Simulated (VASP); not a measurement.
# SrLi3Y3Al9 in VASP: further runs, part 3 of 3

VASP 6.6.1.

## 6. Single point, PBE

Contents of INCAR:

```
PREC = Accurate ; ENCUT = 520
EDIFF = 1E-7 ; ISMEAR = -1
SIGMA = 0.05 ; LREAL = Auto
LASPH = T ; NELM = 80
ALGO = Normal ; ISIF = 2
LWAVE = F ; LCHARG = F
GGA = PE ; NBANDS = 54
ISYM = 0
```

Contents of KPOINTS:

```
Automatic mesh
0
Gamma
  1 1 1
  0.25 0.25 0.25
```

Contents of POSCAR:

```
SrLi3Y3Al9
1.0
    7.2183580000      0.0114960000      0.0489650000
    0.0114960000      7.1617070000      0.0039830000
    0.0489650000      0.0039830000      7.5063760000
Al Y Li Sr
9 3 3 1
Direct
    0.3820803155      0.7196337682      0.0869720803
    0.8654214507      0.5495705794      0.6873335014
    0.9559506100      0.4040018198      0.0283031038
    0.3980099276      0.0764793019      0.5561451794
    0.5170397855      0.0767060691      0.8736427041
    0.5225219486      0.4516561289      0.5453747276
    0.4153607605      0.7672753374      0.7343354240
    0.7409317722      0.8662534489      0.5641124277
    0.6099255762      0.4503030166      0.9194149663
    0.3341013689      0.2997689854      0.2140420020
    0.1284348620      0.7334784644      0.4287372152
    0.8995345571      0.2316949725      0.4633303007
    0.6336908084      0.9913698259      0.2118675781
    0.2129494997      0.4044841784      0.7734774900
    0.7054399499      0.6056741577      0.2644759246
    1.0045679979      0.9265558259      0.9257197956
```

Potentials or basis: VASP PAW PBE potentials, release 64 (Al, Y_sv, Li_sv, Sr_sv).

Started as:

```console
> cat potpaw_PBE.64/Al/POTCAR potpaw_PBE.64/Y_sv/POTCAR potpaw_PBE.64/Li_sv/POTCAR potpaw_PBE.64/Sr_sv/POTCAR > POTCAR
> mpirun -np 1 vasp_std > vasp.out
```

OUTCAR:

```text
PREC = Accurate
   ENCUT = 520
   EDIFF = 1E-7
   ISMEAR = -1
   LREAL = Auto
   LASPH = T
   NELM = 80
   ISIF = 2
   GGA = PE
   ISYM = 0

 ion  position               nearest neighbor table
   1  0.382  0.720  0.087-   7 2.68   9 2.82  15 2.82  13 2.83  11 3.13   5 3.17  10 3.17  16 3.34

   2  0.865  0.550  0.687-   8 2.61   9 2.62  14 2.80   6 2.80  12 2.84   3 2.85  11 3.00  16 3.40

   3  0.956  0.404  0.028-  14 2.65   9 2.66   2 2.85  15 2.90  10 3.17  12 3.51  16 3.52  16 3.84
[... 9 lines left out ...]
   8  0.741  0.866  0.564-   2 2.61   7 2.75   4 2.89  13 2.90  15 2.94  12 2.95  11 3.11   5 3.19
                            16 3.36
   9  0.610  0.450  0.919-   2 2.62   3 2.66   5 2.78   1 2.82   6 2.89  15 2.91   7 3.01  10 3.15

  10  0.334  0.300  0.214-   6 3.05   4 3.06  13 3.09   9 3.15   3 3.17   1 3.17   5 3.28  12 3.66
                            11 3.79  16 4.20
  11  0.128  0.733  0.429-   2 3.00   8 3.11   7 3.12   1 3.13   4 3.29  15 3.44   6 3.60  10 3.79
                            12 3.93  12 3.97  16 4.07  16 4.13
  12  0.900  0.232  0.463-   2 2.84   8 2.95   6 3.19  13 3.21  15 3.37   3 3.51  10 3.66   4 3.84
                             4 3.85  11 3.93  11 3.97  16 4.18  16 4.64
[... 166 lines left out ...]
      3     -42.2810      2.00000
      4     -39.3166      2.00000
      5     -39.2264      2.00000
      6     -39.2200      2.00000
[... 43 lines left out ...]
     50       5.6349      0.00000
     51       5.7399      0.00000
 [bands above 51 left out]

------------------------ aborting loop because EDIFF is reached ----------------------------------------

  FORCE on cell =-STRESS in cart. coord.  units (eV):
  Direction    XX          YY          ZZ          XY          YZ          ZX
  --------------------------------------------------------------------------------------
  -------------------------------------------------------------------------------------
  Total       -7.1887847     -5.1182511     -0.4266424     -2.3803367     -2.4402704     -2.2968722
  in kB      -29.6825513    -21.1333010     -1.7616098     -9.8284299    -10.0758968     -9.4838043
  external PRESSURE =     -17.5258207 kB  Pullay stress =       0.0000000 kB

 VOLUME and BASIS-vectors are now :
 -----------------------------------------------------------------------------
  energy-cutoff  :      520.00
  volume of cell :      388.03
      direct lattice vectors                 reciprocal lattice vectors
     7.218358000  0.011496000  0.048965000     0.138542144 -0.000221886 -0.000903609
     0.011496000  7.161707000  0.003983000    -0.000221886  0.139631912 -0.000072643
     0.048965000  0.003983000  7.506376000    -0.000903609 -0.000072643  0.133226011

 POSITION                                       TOTAL-FORCE (eV/Angst)
 -----------------------------------------------------------------------------------
      2.77052      5.15855      0.67442        -0.126898     -0.020051     -0.112795
      6.28690      3.94855      5.20395        -0.070834     -0.011259      0.187903
      6.90642      2.90445      0.26087         0.263336     -0.224911      0.600758
      2.90109      0.55451      4.19443        -0.277892      0.175974     -0.642979
      3.77584      0.55877      6.58351         0.409588      0.235348      0.746480
      3.80365      3.24281      4.12117        -0.082082      0.080237      0.016063
[... 8 lines left out ...]
      5.11203      4.34682      2.02221         0.212025     -0.134553     -0.056784
      0.08895      6.63946      6.95272         0.083464      0.189664      0.287751
 -----------------------------------------------------------------------------------
    total drift:                               -0.000420      0.002114     -0.004926

  FREE ENERGIE OF THE ION-ELECTRON SYSTEM (eV)
  ---------------------------------------------------
  free  energy   TOTEN  =       -61.1091512261 eV

  energy  without entropy=      -61.0095061790  energy(sigma->0) =      -61.05932870
```

OSZICAR:

```text
N       E                     dE             d eps       ncg     rms          rms(c)
DAV:   1     0.379171315165E+03    0.37917E+03   -0.32263E+04   108   0.128E+03
DAV:   2    -0.147927329311E+02   -0.39396E+03   -0.37309E+03   116   0.301E+02
DAV:   3    -0.568341388027E+02   -0.42041E+02   -0.40565E+02   152   0.661E+01
DAV:   4    -0.639571538853E+02   -0.71230E+01   -0.70276E+01   192   0.247E+01
DAV:   5    -0.647097365127E+02   -0.75258E+00   -0.75221E+00   168   0.639E+00    0.362E+01
DAV:   6    -0.613889447616E+02    0.33208E+01   -0.10020E+01   136   0.779E+00    0.286E+01
DAV:   7    -0.610982055306E+02    0.29074E+00   -0.32644E+00   144   0.484E+00    0.146E+01
DAV:   8    -0.611378859261E+02   -0.39680E-01   -0.73444E-01   152   0.213E+00    0.221E+00
DAV:   9    -0.611091564109E+02    0.28730E-01   -0.15040E-01   128   0.116E+00    0.128E+00
DAV:  10    -0.611095234198E+02   -0.36701E-03   -0.20493E-02   144   0.482E-01    0.361E-01
DAV:  11    -0.611091783841E+02    0.34504E-03   -0.27092E-03   144   0.154E-01    0.107E-01
DAV:  12    -0.611091464644E+02    0.31920E-04   -0.24514E-04   152   0.570E-02    0.828E-02
DAV:  13    -0.611091531163E+02   -0.66518E-05   -0.88475E-05   160   0.298E-02    0.227E-02
DAV:  14    -0.611091521264E+02    0.98988E-06   -0.62850E-06   152   0.922E-03    0.140E-02
DAV:  15    -0.611091510472E+02    0.10792E-05   -0.13410E-06   136   0.593E-03    0.267E-03
DAV:  16    -0.611091511962E+02   -0.14900E-06   -0.20708E-07    80   0.164E-03    0.188E-03
DAV:  17    -0.611091512261E+02   -0.29925E-07   -0.48337E-08    72   0.908E-04
   1 F= -.61109151E+02 E0= -.61059329E+02  d E =-.996450E-01
```

stdout:

```text
POSCAR found type information on POSCAR AlY LiSr
 POSCAR found :  4 types and      16 ions
 scaLAPACK will be used
 LDA part: xc-table for (Slater+PW92), standard interpolation
 POSCAR, INCAR and KPOINTS ok, starting setup
 FFT: planning ... GRIDC
 FFT: planning ... GRID_SOFT
 FFT: planning ... GRID
 WAVECAR not read
 entering main loop
```

It took 2.1 min on 1 thread of Intel Xeon 8259CL, shared host; peak memory 0.4 GiB.

What came out:

- Free energy: -61.1092 eV
- Largest force: 0.883 eV/Å
- Band gap on the k mesh: zero (an odd number of electrons rules out a gap without spin polarisation)

Forces on the atoms (eV/Å):
```
Al  -0.127 -0.020 -0.113
Al  -0.071 -0.011  0.188
Al   0.263 -0.225  0.601
Al  -0.278  0.176 -0.643
Al   0.410  0.235  0.746
Al  -0.082  0.080  0.016
Al   0.096 -0.682 -0.177
Al  -0.432  0.063 -0.076
Al  -0.362  0.088  0.081
Y   -0.610  0.183 -0.251
Y    0.322 -0.009 -0.117
Y    0.085  0.035 -0.621
Li   0.170 -0.007  0.358
Li   0.321  0.039 -0.224
Li   0.212 -0.135 -0.057
Sr   0.083  0.190  0.288
```

Levels at points of the mesh, in eV from the Fermi level:
| k point | band 36 | band 37 | band 38 | band 39 | band 40 | band 41 | band 42 | band 43 |
| --- | --- | --- | --- | --- | --- | --- | --- | --- |
| (0.25, 0.25, 0.25) | -1.03 | -0.77 | -0.46 | -0.37 | 0.02 | 0.11 | 0.50 | 0.66 |

Caveat: the k points lie up to 0.88 Å⁻¹ apart, too coarse for converged energies and pressures of a metal; the cutoff is under 1.25 times the usual one of these potentials, so pressure, stress and relaxed cells hold a basis-set (Pulay) error; the atoms stand as in a frame of molecular dynamics.

## 7. Single point, PBE

Contents of INCAR:

```
SYSTEM = SrLi3Y3Al9
  PREC = Accurate
  ENCUT = 520
  EDIFF = 1E-6
  ISMEAR = -1
  SIGMA = 0.05
  LREAL = Auto
  LASPH = .True.
  NELM = 80
  ALGO = Normal
  ISIF = 2
  LWAVE = .False.
  LCHARG = .True.
  GGA = PE
  LELF = .True.
  LVHAR = .True.
  NBANDS = 54
  ISYM = 0
```

KPOINTS is that of step 6.

Contents of POSCAR:

```
SrLi3Y3Al9
1.0
    7.2183580000      0.0114960000      0.0489650000
    0.0114960000      7.1617070000      0.0039830000
    0.0489650000      0.0039830000      7.5063760000
Al Y Li Sr
9 3 3 1
Direct
    0.3553127199      0.7086861424      0.0707552374
    0.8638122071      0.5490708254      0.6734223660
    0.9556635168      0.3973631102      0.0164509796
    0.3865229417      0.0752202401      0.5524006927
    0.5323641231      0.0771984340      0.8778249730
    0.5159417570      0.4523189944      0.5349296818
    0.4148750441      0.7507985646      0.7289130218
    0.7252321865      0.8683285203      0.5446367799
    0.6113461366      0.4537020217      0.8988249911
    0.3216970647      0.3199112867      0.1995653957
    0.1424386443      0.7229875735      0.4329297963
    0.8906712839      0.2159617876      0.4435845080
    0.5728805339      0.9704396119      0.2395188629
    0.2129552639      0.3771160416      0.7374520797
    0.7094561160      0.6237800048      0.2559541336
    0.9952098596      0.9300422459      0.9256853362
```

Started as:

```console
> cat potpaw_PBE.64/Al/POTCAR potpaw_PBE.64/Y_sv/POTCAR potpaw_PBE.64/Li_sv/POTCAR potpaw_PBE.64/Sr_sv/POTCAR > POTCAR
> mpirun -np 1 vasp_std > vasp.out
```

Run time: 95 s. Hardware: 1 thread of Intel Xeon 8259CL, shared host; peak memory 0.39 GiB.

It converged, with:

| Property | Result |
| --- | --- |
| Free energy | -61.1087 eV |
| Largest force | 0.923 eV/Å |
| Band gap on the k mesh | zero (an odd number of electrons rules out a gap without spin polarisation) |

Forces in eV/Å, atoms in the order of the input:
```
Al   0.124  0.062 -0.122
Al  -0.062 -0.118 -0.160
Al   0.142  0.025  0.309
Al  -0.173  0.151 -0.234
Al   0.020 -0.155  0.125
Al   0.316  0.003 -0.192
Al   0.264  0.191  0.012
Al  -0.107 -0.539  0.594
Al  -0.542  0.077  0.417
Y   -0.229 -0.596  0.142
Y   -0.110  0.190 -0.521
Y    0.132  0.779 -0.477
Li   0.054  0.155 -0.082
Li  -0.007  0.121  0.188
Li   0.209 -0.430 -0.163
Sr  -0.029  0.084  0.163
```

Levels at points of the mesh, in eV from the Fermi level:
| k point | band 37 | band 38 | band 39 | band 40 | band 41 | band 42 |
| --- | --- | --- | --- | --- | --- | --- |
| (0.25, 0.25, 0.25) | -0.74 | -0.40 | -0.29 | 0.00 | 0.21 | 0.56 |

Caveat: the k points lie up to 0.88 Å⁻¹ apart, too coarse for converged energies and pressures of a metal; the cutoff is under 1.25 times the usual one of these potentials, so pressure, stress and relaxed cells hold a basis-set (Pulay) error; the atoms stand as in a frame of molecular dynamics.

## 8. The runs side by side

```tsv
cell	smearing	gap on the mesh (eV)	largest force (eV/Å)
as given, atomic positions A	fermi-dirac 0.0508 eV	none	1.11
as given, atomic positions B	fermi-dirac 0.0508 eV	none	1.50
as given, atomic positions C	fermi-dirac 0.0508 eV	none	1.01
as given, atomic positions D	fermi-dirac 0.05 eV	none	1.03
as given, atomic positions E	fermi-dirac 0.05 eV	none	0.88
as given, atomic positions F	fermi-dirac 0.05 eV	none	0.92
```

Alike in all rows: task single point; level PBE; potentials or basis VASP PAW PBE potentials, release 64 (Al, Y_sv, Li_sv, Sr_sv); no spin polarisation; k mesh 1 × 1 × 1, shifted; cutoff (eV) 520.

Caveats: all runs use coarse meshes; the cutoff is under 1.25 times the usual one of these potentials, so pressure, stress and relaxed cells hold a basis-set (Pulay) error; the atoms stand as in a frame of molecular dynamics.

Total energies depend on the potentials used, so only differences within one code and one set of settings carry meaning.
